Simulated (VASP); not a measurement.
## SnSe monolayer and its bilayer

Aim: relax SnSe monolayer, place its levels against the vacuum, then find how two sheets stack and bind.

Program: VASP 6.6.1. Level of theory: PBE with D3(BJ); plane waves and PAW (Sn, Se), in the first sound run; inputs show where later runs differ. Results are calculated unless marked as measured.

## (1) The starting structure

The cell holds 4 atoms: 2 Sn and 2 Se. Its edges and angles: a = 4.400 Å, b = 4.290 Å, c = 22.000 Å, α = 90.0°, β = 90.0°, γ = 90.0°. Vacuum lies along c.

## (2) Relaxing the monolayer

The sheet's cell relaxes in its plane with the atoms, while the vacuum is kept.

INCAR

```
SYSTEM = SnSe
PREC = Normal
ENCUT = 350
EDIFF = 1E-06
NELM = 120
ISMEAR = 0
SIGMA = 0.03
LREAL = .FALSE.
ALGO = Normal
GGA = PE
IVDW = 12
NBANDS = 16
LORBIT = 11
LWAVE = .FALSE.
LCHARG = .FALSE.
KPAR = 4
IBRION = 2
NSW = 50
ISIF = 3
EDIFFG = -0.015
POTIM = 0.4
IDIPOL = 3
LDIPOL = .TRUE.
DIPOL = 0.5 0.5 0.5
LATTICE_CONSTRAINTS = .TRUE. .TRUE. .FALSE.
```

POSCAR

```
SnSe
1.0
    4.4000000000      0.0000000000      0.0000000000
    0.0000000000      4.2900000000      0.0000000000
    0.0000000000      0.0000000000     22.0000000000
Sn Se
2 2
Direct
    0.1200000000      0.0000000000      0.5659090909
    0.6200000000      0.5000000000      0.4340909091
    0.5000000000      0.5000000000      0.5568181818
    0.0000000000      0.0000000000      0.4431818182
```

KPOINTS

```
Automatic mesh
0
Gamma
7 7 1
0 0 0
```

The projector-augmented-wave data sets are Sn and Se (PBE family, release 64).

Run with:

```
mpirun -np 4 vasp_std
```

The log of the run:

```text
[banner, memory and clock lines left out]
running    4 mpi-ranks, on    1 nodes
 distrk:  each k-point on    1 cores,    4 groups
 distr:  one band on    1 cores,    1 groups

 POSCAR found type information on POSCAR SnSe
 POSCAR found :  2 types and       4 ions
 LDA part: xc-table for (Slater+PW92), standard interpolation
 POSCAR, INCAR and KPOINTS ok, starting setup
 FFT: planning ... GRIDC
 FFT: planning ... GRID_SOFT
 FFT: planning ... GRID
 WAVECAR not read
 entering main loop
       N       E                     dE             d eps       ncg     rms          rms(c)
DAV:   1     0.122210286276E+03    0.12221E+03   -0.47862E+03   512   0.620E+02
DAV:   2     0.136484087621E+01   -0.12085E+03   -0.11513E+03   768   0.128E+02
DAV:   3    -0.161325743990E+02   -0.17497E+02   -0.17342E+02   688   0.591E+01
DAV:   4    -0.166096803147E+02   -0.47711E+00   -0.47526E+00   656   0.120E+01
DAV:   5    -0.166190276719E+02   -0.93474E-02   -0.93396E-02   672   0.154E+00    0.490E+00
DAV:   6    -0.161491829505E+02    0.46984E+00   -0.88908E-01   672   0.422E+00    0.302E+00
DAV:   7    -0.161121129191E+02    0.37070E-01   -0.31326E-01   736   0.248E+00    0.105E+00
DAV:   8    -0.161012653963E+02    0.10848E-01   -0.38056E-02   712   0.920E-01    0.202E-01
DAV:   9    -0.160982478324E+02    0.30176E-02   -0.62464E-03   752   0.409E-01    0.888E-02
DAV:  10    -0.160968822316E+02    0.13656E-02   -0.13664E-03   688   0.158E-01    0.471E-02
DAV:  11    -0.160963772844E+02    0.50495E-03   -0.94371E-04   720   0.120E-01    0.346E-02
DAV:  12    -0.160972921083E+02   -0.91482E-03   -0.25709E-04   552   0.816E-02    0.182E-02
DAV:  13    -0.160977620804E+02   -0.46997E-03   -0.45891E-05   672   0.383E-02    0.156E-02
DAV:  14    -0.160980739077E+02   -0.31183E-03   -0.36064E-05   680   0.259E-02    0.407E-03
DAV:  15    -0.160982311574E+02   -0.15725E-03   -0.47226E-06   720   0.105E-02    0.308E-03
DAV:  16    -0.160983036120E+02   -0.72455E-04   -0.21906E-06   624   0.518E-03    0.194E-03
DAV:  17    -0.160983228901E+02   -0.19278E-04   -0.67145E-07   592   0.318E-03    0.557E-04
DAV:  18    -0.160983292699E+02   -0.63798E-05   -0.20488E-07   496   0.170E-03    0.441E-04
DAV:  19    -0.160983327546E+02   -0.34847E-05   -0.19809E-07   520   0.138E-03    0.196E-04
DAV:  20    -0.160983340109E+02   -0.12562E-05   -0.43474E-08   560   0.581E-04    0.104E-04
DAV:  21    -0.160983352840E+02   -0.12731E-05   -0.27854E-08   520   0.426E-04    0.137E-04
DAV:  22    -0.160983355971E+02   -0.31312E-06   -0.27180E-09   480   0.201E-04
   1 F= -.17061283E+02 E0= -.17061283E+02  d E =-.170613E+02
 curvature:   0.00 expect dE= 0.000E+00 dE for cont linesearch  0.000E+00
 trial: gam= 0.00000 g(F)=  0.709E-01 g(S)=  0.105E+00 ort = 0.000E+00 (trialstep = 0.100E+01)
 search vector abs. value=  0.176E+00
 bond charge predicted
       N       E                     dE             d eps       ncg     rms          rms(c)
DAV:   1    -0.163192145122E+02   -0.22088E+00   -0.47739E+00   624   0.113E+01    0.177E+00
DAV:   2    -0.162185594362E+02    0.10066E+00   -0.33423E-01   616   0.298E+00    0.775E-01
DAV:   3    -0.162004298720E+02    0.18130E-01   -0.71006E-02   712   0.125E+00    0.262E-01
DAV:   4    -0.161974682218E+02    0.29617E-02   -0.38485E-03   624   0.340E-01    0.140E-01
DAV:   5    -0.161967699176E+02    0.69830E-03   -0.18828E-03   608   0.220E-01    0.685E-02
DAV:   6    -0.161968152319E+02   -0.45314E-04   -0.96752E-05   728   0.519E-02    0.297E-02
DAV:   7    -0.161968154886E+02   -0.25666E-06   -0.48927E-05   680   0.386E-02    0.537E-03
DAV:   8    -0.161968184948E+02   -0.30062E-05   -0.49018E-06   736   0.107E-02    0.336E-03
DAV:   9    -0.161968202260E+02   -0.17312E-05   -0.81035E-07   560   0.426E-03    0.767E-04
DAV:  10    -0.161968202032E+02    0.22724E-07   -0.36577E-07   576   0.260E-03
   2 F= -.17143649E+02 E0= -.17143649E+02  d E =-.823656E-01
[... from here on, the cycles between the ionic steps are left out ...]
   3 F= -.17143800E+02 E0= -.17143800E+02  d E =-.825166E-01
   4 F= -.17166786E+02 E0= -.17166786E+02  d E =-.229862E-01
   5 F= -.17195025E+02 E0= -.17195025E+02  d E =-.512256E-01
   6 F= -.17195654E+02 E0= -.17195654E+02  d E =-.518545E-01
   7 F= -.17197685E+02 E0= -.17197685E+02  d E =-.203145E-02
   8 F= -.17197696E+02 E0= -.17197696E+02  d E =-.204194E-02
   9 F= -.17198973E+02 E0= -.17198973E+02  d E =-.127675E-02
  10 F= -.17199122E+02 E0= -.17199122E+02  d E =-.142576E-02
  11 F= -.17199563E+02 E0= -.17199563E+02  d E =-.441115E-03
  12 F= -.17199907E+02 E0= -.17199907E+02  d E =-.785316E-03
  13 F= -.17200173E+02 E0= -.17200173E+02  d E =-.266167E-03
  14 F= -.17200264E+02 E0= -.17200264E+02  d E =-.356754E-03
  15 F= -.17200270E+02 E0= -.17200270E+02  d E =-.363012E-03
  16 F= -.17200390E+02 E0= -.17200390E+02  d E =-.120089E-03
  17 F= -.17200523E+02 E0= -.17200523E+02  d E =-.253116E-03
  18 F= -.17200604E+02 E0= -.17200604E+02  d E =-.811166E-04
  19 F= -.17200654E+02 E0= -.17200654E+02  d E =-.131079E-03
  20 F= -.17200700E+02 E0= -.17200700E+02  d E =-.457462E-04
  21 F= -.17200776E+02 E0= -.17200776E+02  d E =-.121317E-03
  22 F= -.17200783E+02 E0= -.17200783E+02  d E =-.129222E-03
 curvature:  -5.62 expect dE=-0.213E-03 dE for cont linesearch -0.264E-06
 trial: gam= 0.03967 g(F)=  0.308E-04 g(S)=  0.699E-05 ort = 0.559E-05 (trialstep = 0.760E+00)
 search vector abs. value=  0.393E-04
 bond charge predicted
       N       E                     dE             d eps       ncg     rms          rms(c)
DAV:   1    -0.162533057759E+02   -0.19007E-04   -0.58972E-04   528   0.126E-01    0.938E-03
DAV:   2    -0.162533080264E+02   -0.22505E-05   -0.32928E-05   680   0.296E-02    0.345E-03
DAV:   3    -0.162533077457E+02    0.28070E-06   -0.48299E-07   376   0.440E-03
  23 F= -.17200810E+02 E0= -.17200810E+02  d E =-.263435E-04
 ZBRENT: can't locate minimum, use default step
 trial-energy change:   -0.000026  1 .order   -0.000027   -0.000029   -0.000025
 step:   3.0410(harm=  5.0119)  dis= 0.00187  next Energy=   -17.200879 (dE=-0.953E-04)
 reached required accuracy - stopping structural energy minimisation
```

Run time: 1.7 min. Hardware: 4 MPI ranks of AMD EPYC 9R14 (Zen 4), shared host; peak memory 0.92 GiB.

The logs omit lines about the potential files and the build; timing stands in the text.

From OUTCAR (step 2):

```text
ion  position               nearest neighbor table
   1  0.120  0.000  0.566-   3 2.73   3 2.73   4 2.75
   2  0.620  0.500  0.434-   4 2.73   4 2.73   3 2.75
   3  0.500  0.500  0.557-   1 2.73   1 2.73   2 2.75
   4  0.000  0.000  0.443-   2 2.73   2 2.73   1 2.75

  LATTYP: Found a simple orthorhombic cell.
 ALAT       =     4.2900000000
 B/A-ratio  =     1.0256410256
 C/A-ratio  =     5.1282051282

 Subroutine GETGRP returns: Found  4 space group operations
 (whereof  2 operations were pure point group operations)

The static configuration has the point symmetry C_1h.
 The point group associated with its full space group is C_2v.

 Found     16 irreducible k-points:

   k-points           NKPTS =     16   k-points in BZ     NKDIM =     16   number of bands    NBANDS=     16

   dimension x,y,z NGX =    20 NGY =   20 NGZ =  108
   dimension x,y,z NGXF=    40 NGYF=   40 NGZF=  216

   ENCUT  =  350.0 eV  25.72 Ry    5.07 a.u.   6.71  6.54 33.56*2*pi/ulx,y,z

   NELECT =      20.0000    total number of electrons

 k-points in reciprocal lattice and weights: Automatic mesh
   0.00000000  0.00000000  0.00000000       0.020
   0.14285714  0.00000000  0.00000000       0.041
   0.28571429  0.00000000  0.00000000       0.041
   0.42857143  0.00000000  0.00000000       0.041
   0.00000000  0.14285714  0.00000000       0.041
   0.14285714  0.14285714  0.00000000       0.082
   0.28571429  0.14285714  0.00000000       0.082
   0.42857143  0.14285714  0.00000000       0.082
   0.00000000  0.28571429  0.00000000       0.041
[...]
0.28571429  0.42857143  0.00000000       0.082
   0.42857143  0.42857143  0.00000000       0.082

 Edisp (eV)   -0.94750

 dipolmoment           0.000000      0.000000      0.000000 electrons x Angstroem

 average (electrostatic) potential at core
       1 -51.4978       2 -51.4978       3 -60.1846       4 -60.1846

 E-fermi :  -2.2064

 k-point     1 :       0.0000    0.0000    0.0000
  band No.  band energies     occupation
    ...
      6      -5.3077      2.00000
      7      -5.1953      2.00000
      8      -3.9922      2.00000
      9      -3.9900      2.00000
     10      -2.6726      2.00000
     11      -0.8454      0.00000
     12       0.8328      0.00000
     13       1.2588      0.00000
     14       1.5372      0.00000
     15       1.7845      0.00000
    ...

 k-point     2 :       0.1429    0.0000    0.0000
  band No.  band energies     occupation
    ...
      6      -5.0718      2.00000
      7      -5.0340      2.00000
      8      -3.9245      2.00000
      9      -3.5934      2.00000
     10      -2.8112      2.00000
     11      -0.7266      0.00000
     12       0.5887      0.00000
     13       0.9458      0.00000
     14       1.2429      0.00000
     15       1.6529      0.00000
    ...

 k-point     3 :       0.2857    0.0000    0.0000
  band No.  band energies     occupation
    ...
      6      -4.7260      2.00000
      7      -4.4832      2.00000
      8      -3.8075      2.00000
      9      -3.1397      2.00000
     10      -2.7855      2.00000
     11      -0.5855      0.00000
     12      -0.3472      0.00000
     13       0.3769      0.00000
     14       0.6098      0.00000
     15       1.3503      0.00000
    ...

 Edisp (eV)   -0.94750

  Total      -0.01730     0.01712     0.01892     0.00000     0.00000     0.00000
  in kB      -0.06573     0.06506     0.07187     0.00000     0.00000     0.00000
  external pressure =        0.02 kB  Pullay stress =        0.00 kB

  energy-cutoff  :      350.00
  volume of cell :      421.69
      direct lattice vectors                 reciprocal lattice vectors
     4.489972493  0.000000000  0.000000000     0.222718514  0.000000000  0.000000000
     0.000000000  4.268968899  0.000000000     0.000000000  0.234248603  0.000000000
     0.000000000  0.000000000 22.000000000     0.000000000  0.000000000  0.045454545

 POSITION                                       TOTAL-FORCE (eV/Angst)
 -----------------------------------------------------------------------------------
      0.43275      0.00000     12.43513         0.009277      0.000000      0.001666
      2.67774      2.13448      9.56487         0.009277      0.000000     -0.001666
      2.35103      2.13448     12.26961        -0.009277      0.000000      0.010664
      0.10604      0.00000      9.73039        -0.009277      0.000000     -0.010664
 -----------------------------------------------------------------------------------
    total drift:                                0.000566      0.000000     -0.000003

  FREE ENERGIE OF THE ION-ELECTRON SYSTEM (eV)
  ---------------------------------------------------
  free  energy   TOTEN  =       -17.2008098250 eV

  energy  without entropy=      -17.2008098250  energy(sigma->0) =      -17.20080982

 reached required accuracy - stopping structural energy minimisation

 vacuum level on the upper side and lower side of the slab         1.992         1.992

 total charge
# of ion       s       p       d       tot
------------------------------------------
    1        1.604   1.046   0.111   2.761
    2        1.604   1.046   0.111   2.761
    3        1.470   2.320   0.020   3.810
    4        1.470   2.320   0.020   3.810
--------------------------------------------------
tot          6.147   6.733   0.263  13.143

[... 3 further parts left out ...]
```

CONTCAR:

```
SnSe
   1.00000000000000
     4.4899724930114315    0.0000000000000000    0.0000000000000000
     0.0000000000000000    4.2689688994857731    0.0000000000000000
     0.0000000000000000    0.0000000000000000   22.0000000000000000
  Sn              Se
     2     2
Direct
     0.0963822205898827    0.0000000000000000    0.5652329922866306
     0.5963822205898830    0.5000000000000000    0.4347670077133695
     0.5236177794101144    0.5000000000000000    0.5577094421321385
     0.0236177794101147    0.0000000000000000    0.4422905578678618
```

The gap is read on the k-mesh alone, so it is an upper bound where the band edges lie off the mesh. The data set Sn keeps the semicore shell frozen, which is cheaper and a little less accurate. The run keeps the 4 symmetry operations of its start, so it cannot find a distortion of lower symmetry.

The steps of the relaxation (22 of 23):

| step | energy less that of the first step (eV) | largest force (eV/Å) | pressure (GPa) | volume (Å³) |
| --- | --- | --- | --- | --- |
| 1 | 0.0000 | 0.6883 | 0.65 | 415.27 |
| 2 | -0.0824 | 0.2819 | -0.26 | 434.01 |
| 3 | -0.0825 | 0.2924 | -0.23 | 433.18 |
| 4 | -0.1055 | 0.2224 | -0.15 | 430.45 |
| 5 | -0.1337 | 0.1104 | 0.07 | 423.76 |
| 6 | -0.1344 | 0.1136 | 0.11 | 422.55 |
| 7 | -0.1364 | 0.0567 | -0.02 | 423.98 |
| 8 | -0.1364 | 0.0529 | -0.03 | 424.09 |
| 9 | -0.1377 | 0.0219 | 0.00 | 422.18 |
| 10 | -0.1378 | 0.0223 | 0.01 | 421.33 |
| 11 | -0.1383 | 0.0318 | -0.01 | 421.58 |
| 13 | -0.1389 | 0.0395 | -0.03 | 421.54 |
| 14 | -0.1390 | 0.0314 | -0.01 | 421.12 |
| 15 | -0.1390 | 0.0289 | 0.00 | 420.99 |
| 16 | -0.1391 | 0.0227 | 0.00 | 421.20 |
| 17 | -0.1392 | 0.0181 | -0.01 | 421.78 |
| 18 | -0.1393 | 0.0203 | 0.00 | 421.57 |
| 19 | -0.1394 | 0.0238 | 0.03 | 421.16 |
| 20 | -0.1394 | 0.0217 | 0.02 | 421.25 |
| 21 | -0.1395 | 0.0176 | 0.01 | 421.53 |
| 22 | -0.1395 | 0.0167 | 0.01 | 421.65 |
| 23 | -0.1395 | 0.0141 | 0.00 | 421.69 |

| cell as run | before | after | change |
| --- | --- | --- | --- |
| a (Å) | 4.400 | 4.490 | +2.0 % |
| b (Å) | 4.290 | 4.269 | -0.5 % |

The atoms that moved most (Å, along periodic axes as changes of fractional coordinates times the final cell, across vacuum about the mean position):

| atom | dx | dy | dz | length |
| --- | --- | --- | --- | --- |
| Se3 | 0.106 | 0.000 | 0.020 | 0.108 |
| Se4 | 0.106 | 0.000 | -0.020 | 0.108 |
| Sn2 | -0.106 | 0.000 | 0.015 | 0.107 |
| Sn1 | -0.106 | 0.000 | -0.015 | 0.107 |

The relaxed structure:

```
Sn Se
1.0
     4.48997    0.00000    0.00000
     0.00000    4.26897    0.00000
     0.00000    0.00000   22.00000
Sn Se
2 2
Direct
  0.09638 0.00000 0.56523
  0.59638 0.50000 0.43477
  0.52362 0.50000 0.55771
  0.02362 0.00000 0.44229
```

This step gave:

```yaml
electronic_cycles: 141
electrons: 20
free_energy_toten: -17.20 eV
fermi_energy: -2.206 eV
metallic: no
dipole_moment: 0, 0, 0 e·Å
gap_on_the_k_mesh: 1.162 eV
least_direct_gap_on_the_k_mesh: 1.227 eV
```

The run ended after 23 ionic steps, 0.140 eV below its first step, once forces and stress met EDIFFG = -0.015.

(Continued in part 2 of 6.)

[Lines on the potential files, build, host, timing and source positions are cut from VASP's logs without a mark.]

[Logs are printed without paths, hosts, clocks, repeated set-up lines and the standing remarks that a program may print on its own settings, such as how far it seeks lower states.]

[Hosts, paths, dates, database ids (printed as entryN), source tags and the programs' standing remarks are cut or masked in the printed files.]

[Runs that stopped without an error message from VASP are left out.]

[In band tables of VASP the shares of atoms and orbitals are scaled to a sum of 1 inside the atoms' spheres.]
